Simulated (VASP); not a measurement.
## VASP 6.6.1 run: LaP

INCAR

```
NBANDS = 9
EDIFF = 1E-7
PREC = Accurate
LASPH = .TRUE.
NSW = 0
TIME = 0.5
NELM = 64
GGA = PE
ISIF = 2
IBRION = -1
ISMEAR = -1
LCHARG = .FALSE.
LWAVE = .FALSE.
SIGMA = 0.02
ALGO = Damped
LREAL = .TRUE.
ENCUT = 520
```

KPOINTS

```
KPOINTS created by Atomic Simulation Environment
0
Gamma
8 8 8
0 0 0
```

POSCAR

```
La P
 1.0000000000000000
     0.0000000000000000    3.0678185434000000    3.0256864926999998
     3.0678185434000000    0.0000000000000000    3.0256864926999998
     3.0678185434000000    3.0678185434000000    0.0000000000000000
 La  P
   1   1
Cartesian
  0.0000000000000000  0.0000000000000000  0.0000000000000000
  3.0678185433999996  3.0678185433999996  3.0256864926999998
```

The recommended PBE PAW datasets give the neutral cell 16 valence electrons.

Command

```
mpirun -np 1 vasp_std
```

OSZICAR

```
N       E                     dE             d eps       ncg     rms           ort
DAV:   1     0.210800134179E+03    0.21080E+03   -0.54096E+03   531   0.234E+03
DAV:   2     0.117013308185E+03   -0.93787E+02   -0.93113E+02   531   0.405E+02
DAV:   3     0.715047742164E+02   -0.45509E+02   -0.45412E+02   531   0.221E+02
DAV:   4     0.441553139045E+02   -0.27349E+02   -0.27314E+02   531   0.172E+02
DAV:   5     0.241766497252E+02   -0.19979E+02   -0.19917E+02   531   0.136E+02
SDA:   6     0.166394167199E+03    0.14222E+03   -0.97483E+03   531   0.195E+04   0.000E+00
DMP:   7     0.146660698335E+03   -0.19733E+02   -0.24504E+03   531   0.588E+03  -0.293E+03
DMP:   8     0.112790115619E+03   -0.33871E+02   -0.57102E+03   531   0.122E+04  -0.249E+03
DMP:   9     0.140564627703E+03    0.27775E+02   -0.92891E+03   531   0.199E+04  -0.392E+03
DMP:  10     0.121962561051E+03   -0.18602E+02   -0.45429E+03   531   0.105E+04  -0.427E+03
...
DMP:  56    -0.133930108630E+02   -0.34592E-02   -0.40370E-02   531   0.613E-02   0.583E-02
DMP:  57    -0.133963208459E+02   -0.33100E-02   -0.41135E-02   531   0.652E-02   0.512E-02
DMP:  58    -0.133994442294E+02   -0.31234E-02   -0.40195E-02   531   0.662E-02   0.425E-02
DMP:  59    -0.134023413499E+02   -0.28971E-02   -0.37879E-02   531   0.639E-02   0.355E-02
DMP:  60    -0.134049915506E+02   -0.26502E-02   -0.36470E-02   531   0.629E-02   0.302E-02
DMP:  61    -0.134073458945E+02   -0.23543E-02   -0.38108E-02   531   0.692E-02   0.211E-02
DMP:  62    -0.134094665515E+02   -0.21207E-02   -0.40171E-02   531   0.775E-02   0.851E-03
DMP:  63    -0.134115049116E+02   -0.20384E-02   -0.40509E-02   531   0.807E-02   0.971E-04
DMP:  64    -0.134134634082E+02   -0.19585E-02   -0.41062E-02   531   0.831E-02  -0.280E-03
   1 F= -.13413463E+02 E0= -.13413361E+02  d E =-.205022E-03
```

Standard output (part)

```
...
|     Therefore, set LREAL=.FALSE. in the INCAR file.                         |
|     The real-space projection scheme for the treatment of the non-local     |
|     real-space optimization of all non-local projectors! BE WARNED that     |
|     a calculation using the real-space projection scheme together with      |
|     non-local projectors which were not real-space optimized (according     |
|     to the plane-wave cutoff used in this calculation) might give more      |
|     or less inaccurate results. I hope you know what you are doing.         |
 LDA part: xc-table for (Slater+PW92), standard interpolation
 POSCAR, INCAR and KPOINTS ok, starting setup
 WAVECAR not read
 entering main loop
 final diagonalization occupied
|     The electronic self-consistency was not achieved in the given           |
|     number of steps (NELM). The forces and other quantities evaluated       |
|     might not be reliable so examine the results carefully. If you find     |
|     spurious results, we suggest increasing NELM, if you were close to      |
|     convergence or switching to a different ALGO or adjusting the           |
|     density mixing parameters otherwise.                                    |
|     Your highest band is occupied at some k-points! Unless you are          |
|     performing a calculation for an insulator or semiconductor, without     |
|     unoccupied bands, you have included TOO FEW BANDS!! Please increase     |
|     the parameter NBANDS in file INCAR to ensure that the highest band      |
|     is unoccupied at all k-points. It is always recommended to include      |
|     a few unoccupied bands to accelerate the convergence of                 |
|     molecular-dynamics runs (even for insulators or semiconductors),        |
|     since the presence of unoccupied bands improves wavefunction            |
|     prediction and helps to suppress 'band-crossings'.                      |
```

It didn't converge.

The run took about 1.8 min on one core of a shared host (Intel Xeon Platinum 8488C) and held 0.22 GiB at most.
